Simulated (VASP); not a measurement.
Calculation: MS2 meta-GGA, VASP's PBE PAW potentials (set 64) (plane waves; VASP).

Input for VASP

**INCAR**
```
SYSTEM = TlBr
PREC = Accurate; ENCUT = 520; LREAL = .False.
LASPH = .True.
EDIFF = 1E-7; NELM = 100; ALGO = Normal
LMAXMIX = 4; LMIXTAU = .True.
ISMEAR = 0; SIGMA = 0.05
METAGGA = MS2
ISIF = 2
LWAVE = .False.; LCHARG = .False.
```

POSCAR:
```
TlBr
1
    3.9242626129     0.0000000000     0.0000000000
    0.0000000000     3.9242626129     0.0000000000
    0.0000000000     0.0000000000     3.9242626129
Tl Br
1 1
Direct
  0.0000000000   0.0000000000   0.0000000000
  0.5000000000   0.5000000000   0.5000000000
```

### KPOINTS
```
Regular mesh
0
gamma
  7 7 7
```

POTCAR, in this order: Tl_d Br (PBE.64 set). Program: vasp_std.

Problem. What does the run give for the energy per atom (σ→0)?

Solution. 
The energy per atom (σ→0) is 6.620 eV/atom. VASP counts it from the reference atoms of the PBE potentials, not from free atoms under MS2, so the positive sign doesn't mean that the crystal is unbound.

### OSZICAR
```
...
DAV:  15     0.132405860775E+02    0.15199E-03   -0.34149E-05   572   0.734E-02    0.296E-02
DAV:  16     0.132403672682E+02   -0.21881E-03   -0.92491E-05   566   0.112E-01    0.835E-03
DAV:  17     0.132403420205E+02   -0.25248E-04   -0.79587E-06   602   0.307E-02    0.645E-03
DAV:  18     0.132403424477E+02    0.42714E-06   -0.33116E-07   608   0.524E-03    0.615E-03
DAV:  19     0.132403405466E+02   -0.19011E-05   -0.16269E-06   578   0.118E-02    0.186E-03
DAV:  20     0.132403398950E+02   -0.65161E-06   -0.50447E-07   572   0.864E-03    0.505E-04
DAV:  21     0.132403398190E+02   -0.75977E-07   -0.51085E-08   430   0.249E-03
   1 F= 0.13240340E+02 E0= 0.13240340E+02  d E =-.639419E-11
```

The compound is TlBr in the CsCl type structure. This cell is one point of a volume scan, at 0.97 of the reference volume.
